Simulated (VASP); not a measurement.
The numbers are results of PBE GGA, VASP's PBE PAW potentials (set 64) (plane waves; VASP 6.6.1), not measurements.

Input for VASP

**KPOINTS**
```
Automatic mesh
0
Gamma
15 15 15
0 0 0
```

### INCAR
```
SYSTEM = Al
PREC = Accurate; ENCUT = 520; LREAL = .False.
LASPH = .True.
EDIFF = 1E-7; NELM = 100; ALGO = Normal
ISMEAR = 1; SIGMA = 0.1
GGA = PE
ISIF = 2
LWAVE = .False.; LCHARG = .False.
```

POSCAR:
```
Al
2.8819960
  0.0000000000   0.7071068694   0.7071068694
  0.7071068694   0.0000000000   0.7071068694
  0.7071068694   0.7071068694   0.0000000000
Al
1
Cartesian
  0.0000000000   0.0000000000   0.0000000000
```

POTCAR, in this order: Al (PBE.64 set). Program: vasp_std.

Output

**OSZICAR**
```
       N       E                     dE             d eps       ncg     rms          rms(c)
DAV:   1    -0.160928194512E+01   -0.16093E+01   -0.83228E+02  1250   0.327E+02
DAV:   2    -0.374936227683E+01   -0.21401E+01   -0.17442E+01  1625   0.292E+01
DAV:   3    -0.376485369634E+01   -0.15491E-01   -0.15439E-01  1575   0.304E+00
DAV:   4    -0.376490873610E+01   -0.55040E-04   -0.55038E-04  1620   0.187E-01
DAV:   5    -0.376490909765E+01   -0.36154E-06   -0.36170E-06  1590   0.114E-02    0.126E+00
DAV:   6    -0.375199848078E+01    0.12911E-01   -0.17939E-03  1445   0.323E-01    0.735E-01
DAV:   7    -0.374259519605E+01    0.94033E-02   -0.53702E-03  1450   0.522E-01    0.142E-01
DAV:   8    -0.374259044292E+01    0.47531E-05   -0.24865E-05  1445   0.533E-02    0.679E-03
DAV:   9    -0.374258894239E+01    0.15005E-05   -0.10746E-06  1560   0.703E-03    0.125E-03
DAV:  10    -0.374258852942E+01    0.41297E-06   -0.58793E-09  1190   0.830E-04    0.802E-04
DAV:  11    -0.374258844040E+01    0.89021E-07   -0.35795E-10   785   0.184E-04
   1 F= -.37425884E+01 E0= -.37424631E+01  d E =-.375924E-03
```

OUTCAR:
```
------------------------ aborting loop because EDIFF is reached ----------------------------------------
  FORCE on cell =-STRESS in cart. coord.  units (eV):
  Direction    XX          YY          ZZ          XY          YZ          ZX
  --------------------------------------------------------------------------------------
  Total       -0.2157012     -0.2157012     -0.2157012     -0.0000000     -0.0000000     -0.0000000
  in kB      -20.4172765    -20.4172765    -20.4172765     -0.0000000     -0.0000000     -0.0000000
  external PRESSURE =     -20.4172765 kB  Pullay stress =       0.0000000 kB
  volume of cell :       16.93
      direct lattice vectors                 reciprocal lattice vectors
     0.000000000  2.037879169  2.037879169    -0.245353114  0.245353114  0.245353114
     2.037879169  0.000000000  2.037879169     0.245353114 -0.245353114  0.245353114
     2.037879169  2.037879169  0.000000000     0.245353114  0.245353114 -0.245353114
 POSITION                                       TOTAL-FORCE (eV/Angst)
 -----------------------------------------------------------------------------------
      0.00000      0.00000      0.00000         0.000000      0.000000     -0.000000
 -----------------------------------------------------------------------------------
    total drift:                                0.000000     -0.000000     -0.000000
  FREE ENERGIE OF THE ION-ELECTRON SYSTEM (eV)
  ---------------------------------------------------
  free  energy   TOTEN  =        -3.7425884404 eV

  energy  without entropy=       -3.7422125166  energy(sigma->0) =       -3.74246313
```
(Selected blocks of OUTCAR.)

The compound is Al in the fcc structure. This cell is one point of a volume scan, at 1.03 of the reference volume.
